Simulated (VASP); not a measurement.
These are PBEsol GGA, VASP's PBE PAW potentials (set 64) (plane waves; VASP) values and carry that method's errors.

Gaps are without spin-orbit coupling. LiNbO3 is held in the symmetry of its high-temperature paraelectric phase (R-3c), not in its ferroelectric ground state (R3c).

Q: Order these relaxed crystals by band gap, smallest first: InP, F-43m (216); InSe, C2/m (12); Se, R-3 (148); LiNbO3, R-3c (167).

A: InP, F-43m (216) (0.57 eV), InSe, C2/m (12) (0.67 eV), Se, R-3 (148) (0.99 eV), LiNbO3, R-3c (167) (2.54 eV)
